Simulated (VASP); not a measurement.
Collinear spin orders of Fe3Si (space group Fm-3m), each at the geometry relaxed in the ferromagnetic state (one order's cell is shown).

Data:

```yaml
crystal:
  lattice:
    - [0.00000, 2.80016, 2.80016]
    - [2.80016, 0.00000, 2.80016]
    - [2.80016, 2.80016, 0.00000]
  atoms:
    - { symbol: Fe, position: [0.75000, 0.75000, 0.75000] }
    - { symbol: Fe, position: [0.25000, 0.25000, 0.25000] }
    - { symbol: Fe, position: [0.50000, 0.50000, 0.50000] }
    - { symbol: Si, position: [0.00000, 0.00000, 0.00000] }
```

Computed with PBE GGA, VASP's PBE PAW potentials (set 64) (plane waves; VASP). Settings: 400 eV cut-off, 10×10×10 Γ-centred mesh, Gaussian smearing of 0.050 eV, potentials Fe Si.

The cells have different k-meshes, which leaves a few meV/atom of noise. The run has a spin-polarised start.

Problem. Which of these orders lies lowest, and by how much: moments alternating along a1 (doubled cell); ferromagnetic?

Solution. The order «ferromagnetic» lies lowest, by 39.2 meV/atom.
```json
[
 {"order": "moments alternating along a1 (doubled cell)", "energy over the lowest (meV/atom)": "39.2", "largest site moment (μB)": "2.54"},
 {"order": "ferromagnetic", "energy over the lowest (meV/atom)": "0.0", "largest site moment (μB)": "2.52"}
]
```

Started as moments of sites 2 reversed, moments of sites 3 reversed, the moments did not keep their order.

The structure comes from a computed database's Fe3Si entry (Fm-3m); how it stands against other phases isn't given here. It was relaxed first.
